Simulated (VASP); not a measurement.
```xyz
3
Lattice="2.3137 -4.0074 0.0000 2.3137 4.0074 0.0000 0.0000 0.0000 7.2445" Properties=species:S:1:pos:R:3 pbc="T T T"
Pb     0.0000     0.0000     0.0000
I      2.3137     1.3358     1.8634
I      2.3137    -1.3358     5.3811
```

These are r2SCAN meta-GGA, VASP's PBE PAW potentials (set 64) (plane waves; VASP) values and carry that method's errors. Numerical set-up: 400 eV cut-off, 6×6×4 Γ-centred mesh, tetrahedra with Blöchl corrections, potentials Pb_d I.

Unless said otherwise, spin-orbit coupling is left out, though it shifts the bands of the heavy elements here.

**Question.** Predict the energy per atom (σ→0), band gap (over mesh and band path) with the smallest direct gap where there is one.

**Answer.** 
```
Quantity                                                Result
---------------------------------------------  ---------------
band gap (over mesh and band path)                     2.73 eV
smallest direct gap (over mesh and band path)          2.73 eV
energy per atom (σ→0)                          -35.896 eV/atom
```

The absolute energy has meaning only against runs of the same code, potentials and settings.

The compound is PbI2 in the 1T layered structure. It was relaxed first, which changed the volume by +7 %.
